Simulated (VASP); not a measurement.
# SiH₃F: atomisation energy, by ENCUT and potentials

SiH₃F, molecule in box, 5 atoms in the cell.

| ENCUT (eV) | Potentials | Atomisation energy (eV) | Shortest bond (Å) | Time (s) |
|---|---|---|---|---|
| 440 | F_s, Si, H_s | 16.09 | 1.488 | 319 |
| 725 | F_GW, Si_GW, H_GW | 16.15 | 1.490 | 507 |
| 1150 | F_h, Si, H_h | 16.17 | 1.489 | 900 |

## Input of the first row

INCAR.step1:
```
SYSTEM = SiH3F
ALGO = All ; EDIFF = 1E-6
ENCUT = 440 ; GGA = PE
ISEARCH = 1 ; ISMEAR = 0
ISPIN = 2 ; ISYM = 0
LASPH = .TRUE. ; LCHARG = .FALSE.
LMAXMIX = 4 ; LREAL = .FALSE.
LWAVE = .FALSE. ; MAGMOM = 1
NBANDS = 10 ; NELM = 300
PREC = Accurate ; SIGMA = 0.002
```

INCAR.step2, as INCAR.step1 but for:
```
- MAGMOM = 1
- NBANDS = 10
+ MAGMOM = 2
+ NBANDS = 8
```

INCAR.step3 changes the same tags again: MAGMOM = 1; NBANDS = 6.

INCAR.step4:
```
SYSTEM = SiH3F
ALGO = Normal ; EDIFF = 1E-6
EDIFFG = -0.01 ; ENCUT = 440
GGA = PE ; IBRION = 2
ISMEAR = 0 ; ISYM = 0
LASPH = .TRUE. ; LCHARG = .FALSE.
LREAL = .FALSE. ; LWAVE = .FALSE.
NELM = 120 ; NSW = 40
PREC = Accurate ; SIGMA = 0.01
```

KPOINTS:
```
Automatic mesh
0
Gamma
  1 1 1
  0 0 0
```

POSCAR.step1:
```
F
1.0
   12.0000000000      0.0000000000      0.0000000000
    0.0000000000     12.4000000000      0.0000000000
    0.0000000000      0.0000000000     12.8000000000
F
1
Direct
    0.5000000000      0.5000000000      0.5000000000
```

POSCAR.step2:
```
Si
1.0
   12.0000000000      0.0000000000      0.0000000000
    0.0000000000     12.4000000000      0.0000000000
    0.0000000000      0.0000000000     12.8000000000
Si
1
Direct
    0.5000000000      0.5000000000      0.5000000000
```

POSCAR.step3:
```
H
1.0
   12.0000000000      0.0000000000      0.0000000000
    0.0000000000     12.4000000000      0.0000000000
    0.0000000000      0.0000000000     12.8000000000
H
1
Direct
    0.5000000000      0.5000000000      0.5000000000
```

POSCAR.step4:
```
SiH3F
1.0
   12.4300000000      0.0000000000      0.0000000000
    0.0000000000     12.4300000000      0.0000000000
    0.0000000000      0.0000000000     12.4300000000
F Si H
1 1 3
Direct
    0.4125559960      0.5142326273      0.5932874934
    0.5200924636      0.4993750539      0.5207703612
    0.4864465694      0.4854083745      0.4067125066
    0.5783909734      0.4024514716      0.5600566675
    0.5874440040      0.5975485284      0.5335017275
```

Commands (each step's output is kept before the next begins):
```
cat potpaw_PBE.64/F_s/POTCAR > POTCAR
cp INCAR.step1 INCAR
cp POSCAR.step1 POSCAR
mpirun -np 4 vasp_gam > vasp.out
cat potpaw_PBE.64/Si/POTCAR > POTCAR
rm WAVECAR CHG
cp INCAR.step2 INCAR
cp POSCAR.step2 POSCAR
mpirun -np 4 vasp_gam > vasp.out
cat potpaw_PBE.64/H_s/POTCAR > POTCAR
rm WAVECAR CHG
cp INCAR.step3 INCAR
cp POSCAR.step3 POSCAR
mpirun -np 4 vasp_gam > vasp.out
cat potpaw_PBE.64/F_s/POTCAR potpaw_PBE.64/Si/POTCAR potpaw_PBE.64/H_s/POTCAR > POTCAR
rm WAVECAR CHG
cp INCAR.step4 INCAR
cp POSCAR.step4 POSCAR
mpirun -np 4 vasp_gam > vasp.out
```

Changes of the last row against the first:
```
(all steps)
- ENCUT = 440
+ ENCUT = 1150
- cat potpaw_PBE.64/F_s/POTCAR > POTCAR
- cat potpaw_PBE.64/H_s/POTCAR > POTCAR
- cat potpaw_PBE.64/F_s/POTCAR potpaw_PBE.64/Si/POTCAR potpaw_PBE.64/H_s/POTCAR > POTCAR
+ cat potpaw_PBE.64/F_h/POTCAR > POTCAR
+ cat potpaw_PBE.64/H_h/POTCAR > POTCAR
+ cat potpaw_PBE.64/F_h/POTCAR potpaw_PBE.64/Si/POTCAR potpaw_PBE.64/H_h/POTCAR > POTCAR
```

VASP 6.6.1 took 319 s on 4 cores (AMD EPYC 7R13 (Zen 3)), a shared host.
